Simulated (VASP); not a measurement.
# SiH₃Cl, constrained molecular dynamics: which settings are enough?

SiH₃Cl, molecule in box, 5 atoms in the cell. PBE, constrained or biased molecular dynamics; PAW potentials Si, Cl, H (PBE set). VASP 6.6.1.

Wanted: energy drift within 1 meV/atom/ps; spread of the total energy within 1 meV/atom.

Temperature (K): 300; Held coordinates: all bonds to hydrogen; Forces: trained on the fly.

POSCAR:
```
SiH3Cl
   1.00000000000000
     9.0000000000000000    0.0000000000000000    0.0000000000000000
     0.0000000000000000    8.5000000000000000    0.0000000000000000
     0.0000000000000000    0.0000000000000000    8.5000000000000000
  Si              Cl              H
     1     1     3
Direct
     0.4425752688574211    0.2858788704489979    0.6668079809639297
     0.4433258915663855    0.5292471661282346    0.6688216384020625
     0.4866754821066216    0.2302754108181363    0.5067067101547679
     0.2896653866467465    0.2300976608586800    0.7054395462455352
     0.5492181190851289    0.2271572383573533    0.7879648894098659
```

The series start from Time step (fs): 1; SHAKETOL: 1e-6. Each series keeps the choices made before it, and each single choice may use up half of a tolerance.

## Time step (fs)

| Time step (fs) | Energy drift (meV/atom/ps) | Spread of the total energy (meV/atom) | Time (s) |
|---|---|---|---|
| 4 | 0.0 | 0.3 | 1.2 |
| 3 | 0.0 | 0.1 | 1.5 |
| 2 | 0.0 | 0.1 | 1.8 |
| 1.5 | 0.0 | 0.0 | 2.4 |
| 1 | 0.0 | 0.0 | 3.2 |
| 0.5 (reference) | 0.0 | 0.0 | 5.4 |

Chosen: 4, the loosest value from which every tighter one stays within half of the tolerance.

## SHAKETOL

| SHAKETOL | Energy drift (meV/atom/ps) | Spread of the total energy (meV/atom) | Time (s) |
|---|---|---|---|
| 0.01 | -0.6 | 1.7 | 1.2 |
| 0.001 | -0.1 | 0.5 | 1.2 |
| 0.0001 | 0.0 | 0.3 | 1.1 |
| 1e-5 | 0.0 | 0.3 | 1.3 |
| 1e-6 | 0.0 | 0.3 | 1.2 |
| 1e-8 (reference) | 0.0 | 0.3 | 1.2 |

Chosen: 0.001.

## All choices together

| Input | Energy drift (meV/atom/ps) | Spread of the total energy (meV/atom) | Time (s) |
|---|---|---|---|
| no constraints at a long step (naive) | 0.0 | 0.2 | 1.3 |
| chosen settings | -0.1 | 0.5 | 1.2 |
| reference settings throughout | 0.0 | 0.0 | 5.6 |

The tolerance is met.

## The input

INCAR:
```
PREC = Normal
ENCUT = 260
ISYM = 0
ISMEAR = 0
SIGMA = 0.05
LWAVE = F
LCHARG = F
ML_LMLFF = T
ML_MODE = run
NWRITE = 0
IBRION = 0
ISIF = 2
TEBEG = 300
POTIM = 4.0
RANDOM_SEED = 388292 0 0
MDALGO = 1
ANDERSEN_PROB = 0.0
SHAKETOL = 0.001
NSW = 2500
ML_OUTBLOCK = 10
```

KPOINTS:
```
k-points
0
Gamma
  1 1 1
```

ICONST:
```
R 1 4 0
R 1 5 0
R 1 3 0
```

Commands:
```
cat potpaw_PBE.64/Si/POTCAR potpaw_PBE.64/Cl/POTCAR potpaw_PBE.64/H/POTCAR > POTCAR
cp ../ML_FF ML_FF
cp ../POSCAR.min POSCAR
mpirun -np 4 vasp_gam > vasp.out
```

The naive input happens to agree within the tolerance here, in 1.3 s.

Limits: ML_FF is the force field of an earlier training run on this subject; POSCAR.min is its relaxed minimum; forces come from a force field fitted to DFT on this subject alone.

The chosen input took VASP 6.6.1 1.2 s on 4 cores (AMD EPYC 9R45 (Zen 5)), a shared host.

## An input that fails: atom out of range

VASP's message: Error reading ICONST (item 1): invalid definition of coordinate.
